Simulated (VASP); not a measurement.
All values below come from PBE GGA, VASP's PBE PAW potentials (set 64) (plane waves; VASP).

A VASP calculation is set up with these files.

**POSCAR**
```
Ag
1.0
  0.0000000000   1.9930513886   1.9930513886
  1.9930513886   0.0000000000   1.9930513886
  1.9930513886   1.9930513886   0.0000000000
Ag
1
Direct
  0.0000000000   0.0000000000   0.0000000000
```

**INCAR**
```
ALGO = Normal
EDIFF = 1E-7
EDIFFG = -0.01
ENCUT = 480
GGA = PE
IBRION = 2
ISIF = 3
ISMEAR = 1
LASPH = .True.
LCHARG = .False.
LMAXMIX = 4
LREAL = .False.
LWAVE = .False.
NELM = 100
NSW = 40
PREC = Accurate
PSTRESS = 150
SIGMA = 0.1
SYSTEM = Ag
```

KPOINTS:
```
kpoints
0
Gamma
 14 14 14
0 0 0
```

POTCAR, in this order: Ag (PBE.64 set). Program: vasp_std.

Problem. Estimate the energy per atom (σ→0, without the pressure–volume term) and the band gap (on the k-mesh).

Solution. 
The energy per atom (σ→0) comes out as -2.636 eV/atom. The band gap (on the k-mesh) comes out as none (metal, semimetal or under 0.01 eV).

OSZICAR:
```
...
   2 F= -.11527934E+01 E0= -.11528421E+01  d E =0.531757E-05
       N       E                     dE             d eps       ncg     rms          rms(c)
DAV:   1    -0.263617276299E+01    0.13532E-02   -0.28888E-03  1898   0.669E-01    0.777E-02
DAV:   2    -0.263602502876E+01    0.14773E-03   -0.61375E-04  1890   0.274E-01    0.254E-02
DAV:   3    -0.263602209817E+01    0.29306E-05   -0.11716E-05  1932   0.347E-02    0.167E-02
DAV:   4    -0.263602286865E+01   -0.77048E-06   -0.14083E-06  1985   0.112E-02    0.941E-04
DAV:   5    -0.263602286123E+01    0.74183E-08   -0.12417E-08  1003   0.123E-03
   3 F= -.11528016E+01 E0= -.11528496E+01  d E =-.287324E-05
```

The compound is Ag in the fcc structure. This run relaxes it again under an external pressure of 15 GPa, from a cell already relaxed at that pressure, so the volume hardly changes (it ends at 15.84 Å^3/atom). F and E0 in the OSZICAR's summary lines include the pressure–volume term. Symmetry was kept, so distortions that lower it aren't found.
